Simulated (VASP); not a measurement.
These are PBE GGA, VASP's PBE PAW potentials (set 64) (plane waves; VASP) values and carry that method's errors.

A VASP calculation is set up with these files.

POSCAR:
```
Zr32O63
1.0
 10.3674809375   0.0000000000  -0.0163800934
  0.0000000000  10.5040183098   0.0000000000
 -1.7745294596   0.0000000000  10.5784992916
Zr O
32 63
direct
  0.3665622181   0.4718190108   0.3913516684
  0.1367519238   0.0214419716   0.1055908096
  0.1382307070   0.2278827252   0.3548284033
  0.3617849856   0.2698610231   0.1431857496
  0.3617088758   0.4785748136   0.8952084704
  0.1358689874   0.0228931905   0.6062613594
  0.1368543250   0.2286086923   0.8554275870
  0.3618179519   0.2719732316   0.6456103439
  0.3632978932   0.9775206040   0.3961411931
  0.1375009117   0.5207573062   0.1052007117
  0.1321047499   0.7318443130   0.3491332815
  0.3624822698   0.7723728803   0.1461706145
  0.3598014324   0.9803687250   0.8968554604
  0.1328610062   0.5183886807   0.6092920576
  0.1366343426   0.7288357095   0.8553091047
  0.3655470215   0.7769489098   0.6527695118
  0.8631552811   0.4787405511   0.3945924748
  0.6372600663   0.0219392721   0.1044989014
  0.6406073623   0.2269913759   0.3546004967
  0.8620073706   0.2717776886   0.1446552210
  0.8616767117   0.4782293890   0.8947771936
  0.6381130196   0.0226657405   0.6053645201
  0.6369518791   0.2288154531   0.8552713334
  0.8594115539   0.2711262601   0.6457435987
  0.8608924462   0.9786078389   0.3949229168
  0.6373138894   0.5212535610   0.1048607675
  0.6382547916   0.7285986758   0.3551036694
  0.8589003129   0.7722425759   0.1427392293
  0.8614377894   0.9790142534   0.8952720965
  0.6378887558   0.5223937498   0.6047387675
  0.6385414910   0.7277541848   0.8554580074
  0.8611246513   0.7723593970   0.6453089744
  0.0347056074   0.0823717851   0.4225898522
  0.4664650789   0.4141562743   0.0756614026
  0.4687200492   0.3338271584   0.3246030187
  0.0337647151   0.1656355697   0.1743601021
  0.2741450518   0.1278391505   0.0120304472
  0.2269412329   0.3756131049   0.4885135647
  0.2264693025   0.3766244247   0.2367693275
  0.2756328327   0.1208353293   0.2626784446
  0.0327667265   0.0850847762   0.9237512648
  0.4662334994   0.4157232438   0.5751733512
  0.4660840965   0.3365414029   0.8257822769
  0.0320894420   0.1646636273   0.6729187569
  0.2734072293   0.1275187996   0.5125409189
  0.2247941915   0.3710363136   0.9879693292
  0.2237630184   0.3776067653   0.7391194711
  0.2739600174   0.1227541159   0.7625048625
  0.0435324369   0.5842973747   0.4268935565
  0.4659156710   0.9144850131   0.0768038322
  0.4671180770   0.8359806614   0.3267470837
  0.0319804822   0.6657669189   0.1697963279
  0.2748944620   0.6282079313   0.0131676463
  0.2309267046   0.8561654093   0.4908495381
  0.2243968258   0.8790076426   0.2387940967
  0.2740985722   0.6209908691   0.2708614839
  0.0342179902   0.5833731541   0.9224276815
  0.4667080192   0.9185836990   0.5788148282
  0.4670472688   0.8372077850   0.8276715313
  0.0319346558   0.6650447886   0.6746146886
  0.2240446905   0.8712479485   0.9894105353
  0.2243958371   0.8806891362   0.7406239408
  0.2747506134   0.6217529343   0.7558285785
  0.5335652212   0.0849898426   0.4228616631
  0.9669125457   0.4148161906   0.0763258413
  0.9677767808   0.3359653852   0.3273738014
  0.5341919069   0.1647083622   0.1735576307
  0.7742126777   0.1287806574   0.0115252915
  0.7252807041   0.3722905759   0.4872719963
  0.7263417763   0.3787076248   0.2386758920
  0.7759727929   0.1214512601   0.2616511741
  0.5317786568   0.0861043688   0.9236610323
  0.9646236821   0.4152408265   0.5773382781
  0.9654084068   0.3347541308   0.8259683579
  0.5333662390   0.1668733808   0.6730544436
  0.7754860652   0.1286014100   0.5112921210
  0.7248092220   0.3717923201   0.9883187809
  0.7240604425   0.3792045088   0.7378792606
  0.7744356192   0.1222446814   0.7615978073
  0.5308232881   0.5875953768   0.4252061932
  0.9649404834   0.9160145256   0.0771062703
  0.9633378258   0.8348527128   0.3244800308
  0.5326687482   0.6635994256   0.1750623311
  0.7738799593   0.6283433931   0.0109260454
  0.7246473276   0.8719177627   0.4885498495
  0.7233131928   0.8786918118   0.2378527752
  0.7760048891   0.6214601684   0.2619744273
  0.5318469388   0.5865017408   0.9241132182
  0.9669173156   0.9139996748   0.5758251055
  0.9661216796   0.8349328463   0.8273630335
  0.5307470872   0.6645280784   0.6736002965
  0.7752080029   0.6286621380   0.5110521622
  0.7240043061   0.8712706894   0.9878478815
  0.7246407186   0.8790439842   0.7383345261
  0.7736991249   0.6218962835   0.7612452454
```

**INCAR**
```
# general
SYSTEM     = Zr32O63
PREC       = Normal
ENCUT      = 400
LREAL      = Auto   # projection in real space or not
LASPH      = T   # aspherical one-centre terms
ISYM       = 0
NELECT     = 761.0

# electronic loop
EDIFF      = 1E-6
NELM       = 100   # most electronic steps
NELMIN     = 4
ALGO       = Fast
LMAXMIX    = 4   # l cut-off of mixed one-centre charges

# smearing
ISMEAR     = 0   # Gaussian
SIGMA      = 0.05   # width (eV)

# functional
GGA        = PE   # PBE

# spin
ISPIN      = 2   # spin-polarised
NUPDOWN    = 1

# output
LWAVE      = T
LCHARG     = F
LORBIT     = 11

# other
LHYPERFINE = T
```

### KPOINTS
```
Automatic mesh
0
gamma
 1 1 1
0 0 0
```

POTCAR, in this order: Zr_sv O (PBE.64 set). Program: vasp_gam. Read from the step before: WAVECAR. The INCAR's line for the spin-polarised start is left out here.

The run wrote:

OSZICAR:
```
       N       E                     dE             d eps       ncg     rms          rms(c)
DAV:   1    -0.919264348023E+03   -0.91926E+03   -0.89842E-05  2100   0.857E-03    0.569E-03
RMM:   2    -0.919264347634E+03    0.38883E-06   -0.63469E-06  2128   0.262E-03    0.224E-03
RMM:   3    -0.919264347733E+03   -0.99317E-07   -0.73930E-07  1360   0.117E-03    0.123E-03
RMM:   4    -0.919264347790E+03   -0.56229E-07   -0.36861E-07  1347   0.878E-04
   1 F= -.91926435E+03 E0= -.91926435E+03  d E =-.224149E-16  mag=     1.0000
```

OUTCAR:
```
------------------------ aborting loop because EDIFF is reached ----------------------------------------
  FORCE on cell =-STRESS in cart. coord.  units (eV):
  Direction    XX          YY          ZZ          XY          YZ          ZX
  --------------------------------------------------------------------------------------
  Total      -45.5479850    -47.9352656    -42.3973558     -0.9116654      1.6473291     -0.4590917
  in kB      -63.3639281    -66.6849855    -58.9809407     -1.2682604      2.2916764     -0.6386638
  external PRESSURE =     -63.0099515 kB  Pullay stress =       0.0000000 kB
  volume of cell :     1151.70
      direct lattice vectors                 reciprocal lattice vectors
    10.367480937  0.000000000 -0.016380093     0.096481017  0.000000000  0.016184565
     0.000000000 10.504018310  0.000000000     0.000000000  0.095201662  0.000000000
    -1.774529460  0.000000000 10.578499292     0.000149394  0.000000000  0.094556428
 POSITION                                       TOTAL-FORCE (eV/Angst)
 -----------------------------------------------------------------------------------
      3.10586      4.95600      4.13391         0.000955     -0.007062      0.007433
      1.23040      0.22523      1.11475         0.006498     -0.005875     -0.008217
      0.80345      2.39368      3.75129        -0.003818      0.008529      0.012389
      3.49671      2.83463      1.50876        -0.004791      0.009264     -0.007091
      2.16144      5.02696      9.46404        -0.011363      0.003569     -0.000478
      0.33279      0.24047      6.41111        -0.013945      0.002016     -0.005842
     -0.09915      2.40131      9.04690         0.008192      0.004190     -0.004845
      2.60549      2.85681      6.82366        -0.007441      0.002536      0.000348
      3.06352     10.26789      4.18463        -0.000107     -0.004656      0.005445
      1.23886      5.47004      1.11061         0.005422      0.016858     -0.004180
      0.75005      7.68731      3.69114        -0.005222      0.004052      0.009220
      3.49864      8.11302      1.54033        -0.004075     -0.001783     -0.008623
      2.13874     10.29781      9.48149        -0.002794     -0.000358      0.005406
      0.29623      5.44516      6.44322        -0.013437     -0.004125     -0.007109
     -0.10122      7.65570      9.04565        -0.000627     -0.004423     -0.005078
      2.63144      8.16109      6.89933         0.009590      0.001187     -0.016443
      8.24853      5.02870      4.16006        -0.001247      0.003898      0.005465
      6.42135      0.23045      1.09500         0.000870     -0.011741      0.012020
      6.01224      2.38432      3.74065        -0.011935     -0.002216      0.003433
      8.68015      2.85476      1.51612         0.004138      0.001554      0.005104
      7.34561      5.02333      9.45129         0.022067     -0.002071     -0.010580
      5.54139      0.23808      6.39340        -0.004823     -0.004001     -0.003048
      5.08588      2.40348      9.03705         0.000572     -0.008610     -0.003110
      7.76404      2.84792      6.81692         0.006149      0.002521     -0.005128
      8.22448     10.27931      4.16359         0.002512      0.004705      0.012573
      6.42126      5.47526      1.09883        -0.008859     -0.000301      0.005173
      5.98695      7.65321      3.74601         0.000141      0.002253     -0.000682
      8.65134      8.11165      1.49590         0.007489     -0.002590      0.006910
      7.34225     10.28358      9.45652         0.016368      0.002406     -0.004958
      5.54017      5.48723      6.38678        -0.002806     -0.005784     -0.001755
      5.10203      7.64434      9.03900        -0.002118     -0.006510     -0.008934
      7.78257      8.11288      6.81230         0.008201      0.005521     -0.010310
     -0.39009      0.86523      4.46980        -0.007956      0.006454      0.001730
      4.70180      4.35031      0.79274         0.003349     -0.009956      0.005673
      4.28343      3.50653      3.42614        -0.000034      0.008095     -0.003375
      0.04065      1.73984      1.84392        -0.011874     -0.001976     -0.002925
      2.82085      1.34282      0.12277         0.004670     -0.004667     -0.000701
      1.48593      3.94545      5.16402         0.005150      0.014059     -0.004325
      1.92776      3.95607      2.50095        -0.000005      0.007643      0.004719
      2.39149      1.26926      2.77423        -0.009988      0.011017     -0.012314
     -1.29952      0.89373      9.77137        -0.006942     -0.003462      0.002531
      3.81300      4.36676      6.07683        -0.004478      0.004901      0.006692
      3.36674      3.53504      8.72790         0.009645      0.000765     -0.001256
     -0.86143      1.72963      7.11794        -0.001160      0.005410      0.010169
      1.92503      1.33946      5.41744        -0.004530      0.007931     -0.007996
      0.57737      3.89737     10.44755         0.007912      0.000356      0.002909
      1.00827      3.96639      7.81511        -0.000128     -0.003081      0.001781
      1.48719      1.28941      8.06167         0.012070      0.001006      0.000220
     -0.30621      6.13747      4.51518        -0.005221     -0.003997      0.000719
      4.69408      9.60577      0.80484         0.001688     -0.003389     -0.011682
      4.26302      8.78116      3.44884         0.004009     -0.005114     -0.013772
      0.03025      6.99323      1.79567        -0.018239      0.004486      0.012419
      2.82660      6.59871      0.13479         0.002224      0.003075      0.003935
      1.52310      8.99318      5.18867         0.010101      0.001648      0.002171
      1.90268      9.23311      2.52241        -0.001515      0.000035     -0.000521
      2.36106      6.52290      2.86082        -0.002188      0.007438      0.005678
     -1.28212      6.12776      9.75734        -0.015594      0.002681      0.002438
      3.81146      9.64882      6.11535         0.000620     -0.011758     -0.013966
      3.37338      8.79405      8.74787         0.009186      0.013362      0.003101
     -0.86604      6.98564      7.13589         0.003152     -0.024811     -0.004241
      0.56704      9.15160     10.46281         0.004928     -0.001048      0.008938
      1.01216      9.25077      7.83101        -0.001193      0.007854     -0.007198
      1.50723      6.53090      7.99103        -0.002944     -0.007746      0.002813
      4.78135      0.89273      4.46450        -0.003489      0.011423      0.006667
      9.88900      4.35724      0.79157        -0.012810     -0.004728     -0.008410
      9.45247      3.52899      3.44727         0.000860     -0.000251     -0.006674
      5.23024      1.73010      1.82723        -0.000237     -0.014312      0.000853
      8.00618      1.35271      0.10924         0.006896     -0.003549      0.003307
      6.65466      3.91055      5.14273         0.007704      0.005088      0.003223
      7.10680      3.97795      2.51294        -0.007732      0.006797     -0.008981
      7.58058      1.27573      2.75517         0.003901      0.001536      0.000065
      3.87414      0.90444      9.76224         0.008508      0.005125      0.006389
      8.97621      4.36170      6.09157         0.002197     -0.003740      0.011657
      8.54315      3.51626      8.72169         0.003313      0.010639     -0.007191
      4.33531      1.75284      7.11117         0.002197     -0.016402      0.010950
      7.13253      1.35083      5.39600        -0.007523      0.003283     -0.000275
      5.76065      3.90531     10.44306         0.012894      0.002259     -0.006635
      6.19729      3.98317      7.79380         0.004420     -0.008998     -0.000225
      6.67747      1.28406      8.04388        -0.009699      0.003685      0.004102
      4.74876      6.17211      4.48935        -0.012847     -0.002355      0.007075
      9.86717      9.62183      0.79986         0.007667     -0.008515     -0.002025
      9.41159      8.76931      3.41673        -0.004062      0.009105     -0.001748
      5.21178      6.97046      1.84317         0.004567     -0.011281     -0.001630
      8.00380      6.60013      0.10290        -0.001474     -0.001961      0.001630
      6.64582      9.15864      5.15625        -0.002135     -0.004026     -0.001203
      7.07686      9.22979      2.50428        -0.001363     -0.007452     -0.003716
      7.58033      6.52783      2.75859         0.012616      0.000503     -0.001637
      3.87405      6.16063      9.76702         0.013923      0.012290      0.000931
      9.00268      9.60067      6.07553        -0.001049      0.007801      0.003003
      8.54807      8.77015      8.73643        -0.002147      0.006383     -0.001132
      4.30719      6.98022      7.11699        -0.001059     -0.008401      0.006540
      7.13008      6.60348      5.39347        -0.000205     -0.010186      0.004543
      5.75314      9.15184     10.43809         0.001486     -0.003017      0.002162
      6.20250      9.23349      7.79860        -0.002504     -0.000316      0.001468
      6.67046      6.53241      8.04016        -0.007287     -0.006592      0.008041
 -----------------------------------------------------------------------------------
...
```
(Selected blocks of OUTCAR.)

At this cut-off the stress carries a Pulay error, which pulls relaxed volumes low. The cell is charged, with a uniform compensating background.  The supercell is sampled at Γ alone, which is coarse: total energies, pressure and levels can be off, energies of defects by several tenths of an eV. The run has a spin-polarised start.

The cell is a supercell of monoclinic ZrO2 (baddeleyite, P2_1/c) with one oxygen vacancy in charge state +1.
